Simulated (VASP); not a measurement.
A VASP calculation is set up with these files.

File KPOINTS:
```
Automatic mesh
0
Gamma
5 5 5
0 0 0
```

POSCAR:
```
TlBr
1
    3.9900210818     0.0000000000     0.0000000000
    0.0000000000     3.9899413320     0.0000000000
    0.0000000000     0.0000000000     3.9899249853
Tl Br
1 1
Direct
  0.0000000000   0.0000000000   0.0000000000
  0.5000000000   0.5000000000   0.5000000000
```

**INCAR**
```
SYSTEM = TlBr
PREC = Accurate
ENCUT = 400
EDIFF = 1E-6
NELM = 100
ALGO = Normal
LREAL = .FALSE.
LASPH = .TRUE.
ISMEAR = 0
SIGMA = 0.05
GGA = PE
LMAXMIX = 4
LWAVE = .FALSE.
LCHARG = .FALSE.
ISIF = 2
```

POTCAR, in this order: Tl_d Br (PBE.64 set). Program: vasp_std.

Problem. One choice in this input is risky. Which, and does it do harm here?

Solution. The risk: the lattice vectors carry noise near SYMPREC. Here it does no harm: the run (PBE GGA, plane waves, VASP's PBE PAW potentials (set 64)) converges to the same energy and pressure as with the safe setting.
File OSZICAR:
```
       N       E                     dE             d eps       ncg     rms          rms(c)
DAV:   1     0.808156878290E+02    0.80816E+02   -0.85707E+03   536   0.994E+02
DAV:   2    -0.282513949578E+01   -0.83641E+02   -0.80990E+02   654   0.218E+02
DAV:   3    -0.579323790592E+01   -0.29681E+01   -0.29635E+01   552   0.372E+01
DAV:   4    -0.580740532130E+01   -0.14167E-01   -0.14167E-01   612   0.326E+00
DAV:   5    -0.580754350313E+01   -0.13818E-03   -0.13818E-03   552   0.308E-01    0.278E+00
DAV:   6    -0.556042499113E+01    0.24712E+00   -0.43971E-01   588   0.366E+00    0.164E+00
DAV:   7    -0.553510839847E+01    0.25317E-01   -0.14980E-01   504   0.187E+00    0.872E-01
DAV:   8    -0.553598712926E+01   -0.87873E-03   -0.18291E-02   510   0.990E-01    0.139E-01
DAV:   9    -0.553572281229E+01    0.26432E-03   -0.16092E-03   594   0.241E-01    0.739E-02
DAV:  10    -0.553586165190E+01   -0.13884E-03   -0.38776E-04   510   0.112E-01    0.227E-02
DAV:  11    -0.553585604280E+01    0.56091E-05   -0.56791E-05   558   0.541E-02    0.603E-03
DAV:  12    -0.553585685571E+01   -0.81291E-06   -0.42067E-06   534   0.135E-02
   1 F= -.55358569E+01 E0= -.55358569E+01  d E =-.287973E-11
```

The compound is TlBr in the CsCl type structure. The cell was not relaxed at this level.
